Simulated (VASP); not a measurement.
VASP runs on InPd (space group Pm-3m) share one base input (PBE GGA, plane waves, VASP's PBE PAW potentials (set 64)) and change the settings named in each case.

File POSCAR:
```
InPd
3.2980550
  1.0000000000   0.0000000000   0.0000000000
  0.0000000000   1.0000000000   0.0000000000
  0.0000000000   0.0000000000   1.0000000000
In Pd
1 1
Cart
  0.0000000000   0.0000000000   0.0000000000
  0.5000000000   0.5000000000   0.5000000000
```

KPOINTS:
```
Automatic mesh
0
Gamma
13 13 13
0 0 0
```

### INCAR
```
! general
SYSTEM   =  InPd
PREC     =  Accurate
ENCUT    =  300   ! plane-wave cut-off (eV)
LREAL    =  .FALSE.   ! projection in real space or not
LASPH    =  .TRUE.

! electronic loop
EDIFF    =  1E-6
NELM     =  100   ! most electronic steps
ALGO     =  Normal
LMAXMIX  =  4   ! l cut-off of mixed one-centre charges

! smearing
ISMEAR   =  0   ! Gaussian
SIGMA    =  0.2   ! width (eV)

! functional
GGA      =  PE   ! PBE

! ions
ISIF     =  2   ! forces and stress, cell fixed

! output
LWAVE    =  .FALSE.
LCHARG   =  .FALSE.
```

POTCAR, in this order: In_d Pd (PBE.64 set). Program: vasp_std.

Problem. The input is changed, and against the base run the pressure falls by 9.80 GPa. What was changed between the two runs?
(A) GGA removed, POTCAR In_d Pd (LDA.64 set)
(B) GGA_COMPAT = .FALSE., LNONCOLLINEAR = .TRUE., LSORBIT = .TRUE., MAGMOM = 0.0 0.0 0.0 0.0 0.0 0.0, program vasp_ncl
(C) KPOINTS 6×6×6 Γ-centred mesh

Solution. A, GGA removed, POTCAR In_d Pd (LDA.64 set)

At this cut-off the stress carries a Pulay error, which pulls relaxed volumes low.

The structure comes from a computed database's InPd entry; how it stands against other phases isn't given here. The cell was not relaxed at this level, and it may have been scaled. The electron count is odd and the run is not spin-polarised, which forces a metal.
